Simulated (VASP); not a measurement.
# SbPb (P6_3/mmc) in VASP: a series of runs

The runs below take SbPb through single point, with PBE.

Program: VASP 6.6.1. These are calculated values, not measurements. Logs are shortened: lines on timing, memory, paths and dates and some standing lists are left out, and cuts for length are marked.

## 1. The cell of the first run

The structure is hexagonal, space group P6_3/mmc (No. 194). The conventional cell has a = 3.129 Å, b = 3.129 Å, c = 9.851 Å, α = 90.00°, β = 90.00°, γ = 120.00°. Within 4.0 Å of Sb (site symmetry -3m) lie 6 Pb at 3.05 Å and 6 Sb at 3.13 Å. Pb (site symmetry -6m2) has 6 Sb at 3.05 Å and 6 Pb at 3.13 Å within 4.0 Å.

## 2. Single point, PBE

INCAR reads:

```
SYSTEM = SbPb
PREC = Accurate
ENCUT = 500
EDIFF = 1E-6
ISMEAR = 1
SIGMA = 0.05
LREAL = .False.
LASPH = .True.
NELM = 120
ALGO = Normal
ISIF = 2
LWAVE = .False.
LCHARG = .True.
GGA = PE
LELF = .True.
LVHAR = .True.
NBANDS = 27
GGA_COMPAT = .False.
```

KPOINTS reads:

```
regular mesh
0
Gamma
  7 7 4
  0 0 0
```

POSCAR reads:

```
SbPb
1.0
    3.1285401775      0.0000000000      0.0000000000
   -1.5642700888      2.7093952705      0.0000000000
    0.0000000000      0.0000000000      9.8512264468
Sb Pb
2 2
Direct
    0.0000000000      0.0000000000      0.0000000000
    0.0000000000      0.0000000000      0.5000000000
    0.3333333333      0.6666666667      0.2500000000
    0.6666666667      0.3333333333      0.7500000000
```

Potentials or basis: VASP PAW PBE potentials, release 64 (Sb, Pb_d).

Command:

```
cat potpaw_PBE.64/Sb/POTCAR potpaw_PBE.64/Pb_d/POTCAR > POTCAR
mpirun -np 1 vasp_std > vasp.out
```

OUTCAR:

```text
SYSTEM = SbPb
   PREC = Accurate
   ENCUT = 500
   EDIFF = 1E-6
   ISMEAR = 1
   LREAL = .False.
   LASPH = .True.
   NELM = 120
   ISIF = 2
   GGA = PE

 ion  position               nearest neighbor table
   1  0.000  0.000  0.000-   3 3.05   4 3.05   4 3.05   3 3.05   4 3.05   3 3.05
   2  0.000  0.000  0.500-   3 3.05   4 3.05   4 3.05   3 3.05   4 3.05   3 3.05
   3  0.333  0.667  0.250-   1 3.05   2 3.05   1 3.05   2 3.05   1 3.05   2 3.05
   4  0.667  0.333  0.750-   1 3.05   2 3.05   1 3.05   2 3.05   1 3.05   2 3.05

  LATTYP: Found a hexagonal cell.
 ALAT       =     3.1285401775
 C/A-ratio  =     3.1488252948

  Lattice vectors:

 A1 = (   3.1285401775,   0.0000000000,   0.0000000000)
 A2 = (  -1.5642700888,   2.7093952705,   0.0000000000)
 A3 = (   0.0000000000,   0.0000000000,   9.8512264468)

Analysis of symmetry for initial positions (statically):
=====================================================================
 Subroutine PRICEL returns:
 Original cell was already a primitive cell.

 Routine SETGRP: Setting up the symmetry group for a
 hexagonal supercell.

 Subroutine GETGRP returns: Found 24 space group operations
 (whereof 12 operations were pure point group operations)
 out of a pool of 24 trial point group operations.

The static configuration has the point symmetry D_3d.
 The point group associated with its full space group is D_6h.

Analysis of symmetry for dynamics (positions and initial velocities):
=====================================================================
 Subroutine PRICEL returns:
 Original cell was already a primitive cell.

 Routine SETGRP: Setting up the symmetry group for a
 hexagonal supercell.

 Subroutine GETGRP returns: Found 24 space group operations
 (whereof 12 operations were pure point group operations)
 out of a pool of 24 trial point group operations.

The dynamic configuration has the point symmetry D_3d.
 The point group associated with its full space group is D_6h.

 Subroutine INISYM returns: Found 24 space group operations
 (whereof 12 operations are pure point group operations),
 and found     1 'primitive' translations

----------------------------------------------------------------------------------------

                                     Primitive cell

  volume of cell :      83.5034

  direct lattice vectors                    reciprocal lattice vectors
     3.128540178  0.000000000  0.000000000     0.319637896  0.184543025  0.000000000
    -1.564270089  2.709395270  0.000000000     0.000000000  0.369086051  0.000000000
     0.000000000  0.000000000  9.851226447     0.000000000  0.000000000  0.101510203

  length of vectors
     3.128540178  3.128540178  9.851226447     0.369086051  0.369086051  0.101510203

  position of ions in fractional coordinates (direct lattice)
     0.000000000  0.000000000  0.000000000
     0.000000000  0.000000000  0.500000000
     0.333333333  0.666666667  0.250000000
     0.666666667  0.333333333  0.750000000

  ion indices of the primitive-cell ions
   primitive index   ion index
                 1           1
                 2           2
                 3           3
                 4           4

----------------------------------------------------------------------------------------

 KPOINTS: regular mesh

Automatic generation of k-mesh.
 Grid dimensions read from file:
 generate k-points for:    7    7    4

 Generating k-lattice:

  Cartesian coordinates                     Fractional coordinates (reciprocal lattice)
     0.045662557  0.026363289  0.000000000     0.142857143  0.000000000  0.000000000
     0.000000000  0.052726579  0.000000000     0.000000000  0.142857143  0.000000000
     0.000000000  0.000000000  0.025377551     0.000000000  0.000000000  0.250000000

  Length of vectors
     0.052726579  0.052726579  0.025377551

  Shift w.r.t. Gamma in fractional coordinates (k-lattice)
     0.000000000  0.000000000  0.000000000

 Subroutine IBZKPT returns following result:
 ===========================================

 Found     24 irreducible k-points:

 Following reciprocal coordinates:
            Coordinates               Weight
  0.000000  0.000000  0.000000      1.000000
  0.142857 -0.000000  0.000000      6.000000
  0.285714 -0.000000  0.000000      6.000000
  0.428571  0.000000  0.000000      6.000000
  0.142857  0.142857  0.000000      6.000000
  0.285714  0.142857  0.000000     12.000000
[... 16 lines left out ...]
  0.428571  0.142857  0.500000      6.000000
  0.285714  0.285714  0.500000      6.000000
   k-points           NKPTS =     24   k-points in BZ     NKDIM =     24   number of bands    NBANDS=     27
   number of dos      NEDOS =    301   number of ions     NIONS =      4
   total plane-waves  NPLWV =  41472
   dimension x,y,z NGX =    24 NGY =   24 NGZ =   72
   dimension x,y,z NGXF=    48 NGYF=   48 NGZF=  144
   ions per type =               2   2
   NGX,Y,Z   is equivalent  to a cutoff of  12.75, 12.75, 12.15 a.u.
   NGXF,Y,Z  is equivalent  to a cutoff of  25.51, 25.51, 24.30 a.u.
 SYSTEM =  SbPb
   PREC   = accura    normal or accurate (medium, high low for compatibility)
   ISTART =      0    job   : 0-new  1-cont  2-samecut
   ICHARG =      2    charge: 1-file 2-atom 10-const
   ISPIN  =      1    spin polarized calculation?
   LNONCOLLINEAR =      F non collinear calculations
   LSORBIT =      F    spin-orbit coupling
   LASPH  =      T    aspherical Exc in radial PAW
   ENCUT  =  500.0 eV  36.75 Ry    6.06 a.u.   5.70  5.70 17.96*2*pi/ulx,y,z
   NELM   =    120;   NELMIN=  2; NELMDL= -5     # of ELM steps
   EDIFF  = 0.1E-05   stopping-criterion for ELM
   LREAL  =      F    real-space projection
[... 7 lines left out ...]
   TEBEG  =    0.0;   TEEND  =   0.0 temperature during run
   PSTRESS=    0.0 pullay stress
   NELECT =      38.0000    total number of electrons
   NUPDOWN=      -1.0000    fix difference up-down
   EMIN   =  10.00;   EMAX   =-10.00  energy-range for DOS
   EFERMI =   0.00;   METHOD = LEGACY
   ISMEAR =     1;   SIGMA  =   0.05  broadening in eV -4-tet -1-fermi 0-gaus
   EFERMI_NEDOS =   21; number of points for ismear=-14 and -15
   IALGO  =     38    algorithm
   IMIX   =      4    mixing-type and parameters
     AMIX     =   0.40;   BMIX     =  1.00
     AMIX_MAG =   1.60;   BMIX_MAG =  1.00
  volume/ion in A,a.u.               =      20.88       140.88
  Fermi-wavevector in a.u.,A,eV,Ry     =   1.259219  2.379579 21.573836  1.585632
  Thomas-Fermi vector in A             =   2.392790
   LORBIT       =      0    0 simple, 1 ext, 2 COOP (PROOUT), +10 PAW based schemes
   GGA     = PE    functional components
   LHFCALC =     F    Hartree Fock is set to
   AEXX    =    0.0000 exact exchange contribution
   IVDW    =     0    specifies the selected vdW correction
   LEPSILON=     F    determine dielectric tensor
   LRPA    =     F    only Hartree local field effects (RPA)
 non-spin polarized calculation
 Methfessel and Paxton  Order N= 1 SIGMA  =   0.05
  energy-cutoff  :      500.00
  volume of cell :       83.50
 maximum number of plane-waves:      2132
 NGX is ok and might be reduce to    24
   NGX = 11   NGY = 11   NGZ = 35

 number of electron      37.9999999 magnetization

 Free energy of the ion-electron system (eV)
  ---------------------------------------------------
  ext. energy  EPLUGINS =         0.00000000
  ---------------------------------------------------
  free energy    TOTEN  =       -11.75837767 eV

  energy without entropy =      -11.75819709  energy(sigma->0) =      -11.75831748

 E-fermi :  12.4659     XC(G=0): -11.7442

 val. band max:       12.2997619142   @ k =   0.4286   0.1429   0.2500
 cond. band min:      12.4955226855   @ k =   0.1429   0.1429   0.2500
 fundamental gap:      0.1957607713
 Fermi energy:        12.4658911389

 k-point     1 :       0.0000    0.0000    0.0000
  band No.  band energies     occupation
      1      -5.5689      2.00000
      2      -5.5338      2.00000
      3      -5.3756      2.00000
      4      -5.3756      2.00000
      5      -5.3734      2.00000
      6      -5.3734      2.00000
[... 19 lines left out ...]
     26      21.6028      0.00000
     27      21.6223      0.00000

 k-point     2 :       0.1429   -0.0000    0.0000
  band No.  band energies     occupation
      1      -5.5082      2.00000
      2      -5.4852      2.00000
      3      -5.3832      2.00000
      4      -5.3693      2.00000
      5      -5.2611      2.00000
      6      -5.2592      2.00000
[... 19 lines left out ...]
     26      20.3403      0.00000
     27      21.0152      0.00000

 k-point     3 :       0.2857   -0.0000    0.0000
  band No.  band energies     occupation
      1      -5.5846      2.00000
      2      -5.5828      2.00000
      3      -5.3036      2.00000
      4      -5.2745      2.00000
      5      -5.2108      2.00000
      6      -5.1731      2.00000
[... 19 lines left out ...]
     26      18.4199      0.00000
     27      18.6294      0.00000

 k-point     4 :       0.4286    0.0000    0.0000
  band No.  band energies     occupation
      1      -5.6823      2.00000
      2      -5.6816      2.00000
      3      -5.4431      2.00000
      4      -5.4180      2.00000
      5      -5.0874      2.00000
      6      -5.0760      2.00000
[... 19 lines left out ...]
     26      17.7486      0.00000
     27      17.8644      0.00000

 k-point     5 :       0.1429    0.1429    0.0000
  band No.  band energies     occupation
      1      -5.4383      2.00000
      2      -5.4363      2.00000
      3      -5.3899      2.00000
      4      -5.3649      2.00000
      5      -5.2386      2.00000
      6      -5.2111      2.00000
[... 19 lines left out ...]
     26      18.6315      0.00000
     27      20.8852      0.00000

 k-point     6 :       0.2857    0.1429    0.0000
  band No.  band energies     occupation
      1      -5.5187      2.00000
      2      -5.5180      2.00000
      3      -5.3772      2.00000
      4      -5.3505      2.00000
      5      -5.1695      2.00000
      6      -5.1518      2.00000
[... 444 lines left out ...]
      1      -5.4373      2.00000
      2      -5.4373      2.00000
      3      -5.3781      2.00000
      4      -5.3781      2.00000
      5      -5.2247      2.00000
      6      -5.2247      2.00000
[... 19 lines left out ...]
     26      19.5533      0.00000
     27      21.1933      0.00000

 k-point    22 :       0.2857    0.1429    0.5000
  band No.  band energies     occupation
      1      -5.5184      2.00000
      2      -5.5184      2.00000
      3      -5.3650      2.00000
      4      -5.3650      2.00000
      5      -5.1596      2.00000
      6      -5.1596      2.00000
[... 19 lines left out ...]
     26      18.0963      0.00000
     27      20.6988      0.00000

 k-point    23 :       0.4286    0.1429    0.5000
  band No.  band energies     occupation
      1      -5.5620      2.00000
      2      -5.5620      2.00000
      3      -5.4204      2.00000
      4      -5.4204      2.00000
      5      -5.1416      2.00000
      6      -5.1416      2.00000
[... 19 lines left out ...]
     26      16.2161      0.00000
     27      20.3203      0.00000

 k-point    24 :       0.2857    0.2857    0.5000
  band No.  band energies     occupation
      1      -5.3589      2.00000
      2      -5.3589      2.00000
      3      -5.2976      2.00000
      4      -5.2976      2.00000
      5      -5.2272      2.00000
      6      -5.2272      2.00000
[... 19 lines left out ...]
     26      16.7096      0.00000
     27      18.9987      0.00000

------------------------ aborting loop because EDIFF is reached ----------------------------------------

  FORCE on cell =-STRESS in cart. coord.  units (eV):
  Direction    XX          YY          ZZ          XY          YZ          ZX
  --------------------------------------------------------------------------------------
  -------------------------------------------------------------------------------------
  Total       20.8508937     20.8508937     20.7832601     -0.0000000      0.0000000      0.0000000
  in kB      400.0652672    400.0652672    398.7675854     -0.0000000      0.0000000      0.0000000
  external PRESSURE =     399.6327066 kB  Pullay stress =       0.0000000 kB

 VOLUME and BASIS-vectors are now :
 -----------------------------------------------------------------------------
  energy-cutoff  :      500.00
  volume of cell :       83.50
      direct lattice vectors                 reciprocal lattice vectors
     3.128540178  0.000000000  0.000000000     0.319637896  0.184543025  0.000000000
    -1.564270089  2.709395270  0.000000000     0.000000000  0.369086051  0.000000000
     0.000000000  0.000000000  9.851226447     0.000000000  0.000000000  0.101510203

 POSITION                                       TOTAL-FORCE (eV/Angst)
 -----------------------------------------------------------------------------------
      0.00000      0.00000      0.00000        -0.000000      0.000000     -0.000000
      0.00000      0.00000      4.92561        -0.000000      0.000000     -0.000000
     -0.00000      1.80626      2.46281        -0.000000     -0.000000     -0.000000
      1.56427      0.90313      7.38842         0.000000      0.000000      0.000000
 -----------------------------------------------------------------------------------
    total drift:                               -0.000000      0.000000     -0.000000

  FREE ENERGIE OF THE ION-ELECTRON SYSTEM (eV)
  ---------------------------------------------------
  free  energy   TOTEN  =       -11.7583776676 eV

  energy  without entropy=      -11.7581970926  energy(sigma->0) =      -11.75831748
```

Run time: 24 s. Hardware: 1 thread of Intel Xeon (Emerald Rapids), shared host; peak memory 0.21 GiB.

Results:

```
Free energy            : -11.7584 eV
Pressure               : 40.0 GPa
Band gap on the k mesh : zero (bands 19 and 20 overlap by 8.08 eV)
```

Stress tensor (GPa, compression positive):
```
40.01  0.00  0.00
 0.00 40.01  0.00
 0.00  0.00 39.88
```

Levels at points of the mesh, in eV from the Fermi level:
```csv
k point,band 14,band 15,band 16,band 17,band 18,band 19,band 20,band 21,band 22,band 23
"(0.00, 0.00, 0.00)",-8.86,-7.11,0.53,1.10,5.16,5.16,5.56,5.56,7.66,7.66
"(0.00, 0.00, 0.50)",-11.26,-3.87,-3.87,5.33,5.33,5.33,5.33,5.92,5.92,8.28
```

Caveat: the cell stands under pressure; spin-orbit coupling is left out, which moves the levels of the heavy elements.

## 3. Single point, PBE

This run uses another cell than the first one, of 19.23 Å³/atom.

INCAR reads:

```
SYSTEM = SbPb
PREC     = Accurate       ! precision mode
ENCUT    = 500            ! plane-wave cutoff, eV
EDIFF    = 1E-6           ! SCF threshold, eV
ISMEAR   = 1              ! smearing method
SIGMA    = 0.05           ! smearing width, eV
LREAL    = .False.        ! projectors in reciprocal space
LASPH    = .True.         ! aspherical terms in the spheres
NELM     = 120            ! most SCF steps
ALGO     = Normal         ! electronic algorithm
ISIF     = 2              ! what is computed and relaxed
LWAVE    = .False.        ! write WAVECAR
LCHARG   = .True.         ! write CHGCAR
GGA      = PE             ! functional
LELF     = .True.         ! ELF
LVHAR    = .True.       
NBANDS   = 27             ! bands
GGA_COMPAT= .False.
```

KPOINTS is that of step 2.

POSCAR reads:

```
SbPb
1.0
    3.0418471343      0.0000000000      0.0000000000
   -1.5209235672      2.6343168927      0.0000000000
    0.0000000000      0.0000000000      9.5990793941
Sb Pb
2 2
Direct
    0.0000000000      0.0000000000      0.0000000000
    0.0000000000      0.0000000000      0.5000000000
    0.3333333333      0.6666666667      0.2500000000
    0.6666666667      0.3333333333      0.7500000000
```

Potentials or basis: VASP PAW PBE potentials, release 64 (Sb, Pb_d).

Command:

```
cat potpaw_PBE.64/Sb/POTCAR potpaw_PBE.64/Pb_d/POTCAR > POTCAR
mpirun -np 1 vasp_std > vasp.out
```

Run time: 46 s. Hardware: 1 thread of AMD EPYC (Zen 3), shared host; peak memory 0.18 GiB.

It converged, with:

- Free energy: -9.7272 eV
- Pressure: 60.1 GPa
- Band gap on the k mesh: zero (bands 19 and 20 overlap by 8.80 eV)

Stress tensor (GPa, compression positive):
```
60.12  0.00  0.00
 0.00 60.12  0.00
 0.00  0.00 59.91
```

Levels at points of the mesh, in eV from the Fermi level:
| k point | band 16 | band 17 | band 18 | band 19 | band 20 | band 21 |
| --- | --- | --- | --- | --- | --- | --- |
| (0.00, 0.00, 0.00) | 0.62 | 1.00 | 5.60 | 5.60 | 6.04 | 6.04 |
| (0.00, 0.00, 0.50) | -4.18 | 5.78 | 5.78 | 5.78 | 5.78 | 6.18 |

Caveat: the cell stands under pressure; spin-orbit coupling is left out, which moves the levels of the heavy elements.

The gap in the log of VASP goes by the Fermi energy; the results here count the filled bands.